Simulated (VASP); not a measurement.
Computed with PBEsol GGA, VASP's PBE PAW potentials (set 64) (plane waves; VASP). For the alloy's cell: Numerical set-up: 400 eV cut-off, 10×10×3 Γ-centred mesh, tetrahedra with Blöchl corrections, potentials Ga_d Sb As.

```json
[
 {"end member": "GaAs (zinc blende)", "E (eV/atom)": "-4.5444", "V (Å³/atom)": "22.63", "gap (eV)": "0.44"},
 {"end member": "GaSb (zinc blende)", "E (eV/atom)": "-4.0769", "V (Å³/atom)": "28.50", "gap (eV)": "0.02"}
]
```

An ordered cell with a fraction 0.50 of the second end member relaxes to

```cif
data_As2Ga4Sb2
_chemical_formula_sum 'Ga4 Sb2 As2'
_space_group_name_H-M_alt 'P 1'
_space_group_IT_number 1
_cell_length_a 4.16568
_cell_length_b 4.16568
_cell_length_c 16.66497
_cell_angle_alpha 60.004
_cell_angle_beta 60.004
_cell_angle_gamma 60.000
loop_
_space_group_symop_operation_xyz
  'x, y, z'
loop_
_atom_site_label
_atom_site_type_symbol
_atom_site_fract_x
_atom_site_fract_y
_atom_site_fract_z
_atom_site_occupancy
Ga1 Ga 0.02035 0.02035 0.98474 1
Ga2 Ga 0.00108 0.00108 0.24919 1
Ga3 Ga 0.98011 0.98011 0.51492 1
Ga4 Ga 0.99950 0.99950 0.75037 1
Sb1 Sb 0.25857 0.25857 0.05608 1
Sb2 Sb 0.23978 0.23978 0.32017 1
As1 As 0.24071 0.24071 0.56947 1
As2 As 0.25991 0.25991 0.80507 1
```

Unless said otherwise, spin-orbit coupling is left out, though it shifts the bands of the heavy elements here.

**Question.** Estimate the mixing energy, the deviation from a linear volume and the gap.

**Answer.** Its energy is -4.2778 eV/atom, so the mixing energy is 33 meV/atom. The volume of 25.56 Å³/atom lies -0.0 % from the linear mean. The cell is without a gap at this level.
